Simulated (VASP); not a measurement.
Given:

```
CELL_PARAMETERS angstrom
      0.00000     2.07058     2.07058
      2.07058     0.00000     2.07058
      2.07058     2.07058     0.00000
ATOMIC_POSITIONS crystal
  Ag 0.00000 0.00000 0.00000
```

Level of theory: PBE GGA, VASP's PBE PAW potentials (set 64) (plane waves; VASP). Run with 480 eV cut-off, 18×18×18 Γ-centred mesh, first-order Methfessel-Paxton smearing of 0.10 eV, potentials Ag.

Each row applies one change to this cell, which was relaxed at other settings and keeps the small stress of the first row; at a fixed cut-off the stress holds a Pulay part, so it need not integrate to ΔE exactly. Stress is in GPa, positive when the cell is compressed.

```tsv
change	ΔE (meV/atom)	σxx	σyy	σzz	largest shear component, with its sign (GPa)	largest force (eV/Å)
none	0.0	0.36	0.36	0.36	0.00	0.000
isotropic strain of +0.5 %	0.5	-0.97	-0.97	-0.97	0.00	0.000
isotropic strain of -0.5 %	1.8	1.83	1.83	1.83	0.00	0.000
isotropic strain of +1.0 %	3.2	-2.18	-2.18	-2.18	0.00	0.000
isotropic strain of -1.0 %	6.1	3.44	3.44	3.44	0.00	0.000
isotropic strain of +1.5 %	7.9	-3.28	-3.28	-3.28	0.00	0.000
isotropic strain of -1.5 %	13.1	5.21	5.21	5.21	0.00	0.000
isotropic strain of +2.0 %	14.4	-4.28	-4.28	-4.28	0.00	0.000
isotropic strain of -2.0 %	(withheld)	(withheld)	(withheld)	(withheld)	(withheld)	(withheld)
isotropic strain of +2.5 %	22.6	-5.18	-5.18	-5.18	0.00	0.000
isotropic strain of -2.5 %	(withheld)	(withheld)	(withheld)	(withheld)	(withheld)	(withheld)
isotropic strain of +3.0 %	32.4	-6.00	-6.00	-6.00	0.00	0.000
isotropic strain of -3.0 %	52.3	11.50	11.50	11.50	0.00	0.000
```

**Question.** Complete the blanks.

**Answer.** 
- isotropic strain of -2.0 %, ΔE (meV/atom): 23.0
- isotropic strain of -2.0 %, σxx: 7.13
- isotropic strain of -2.0 %, σyy: 7.13
- isotropic strain of -2.0 %, σzz: 7.13
- isotropic strain of -2.0 %, largest shear component, with its sign (GPa): 0.00
- isotropic strain of -2.0 %, largest force (eV/Å): 0.000
- isotropic strain of -2.5 %, ΔE (meV/atom): 36.0
- isotropic strain of -2.5 %, σxx: 9.22
- isotropic strain of -2.5 %, σyy: 9.22
- isotropic strain of -2.5 %, σzz: 9.22
- isotropic strain of -2.5 %, largest shear component, with its sign (GPa): 0.00
- isotropic strain of -2.5 %, largest force (eV/Å): 0.000

Failed runs are left out, and for metals the shear rows, which the mesh's noise covers.

The compound is Ag in the fcc structure.
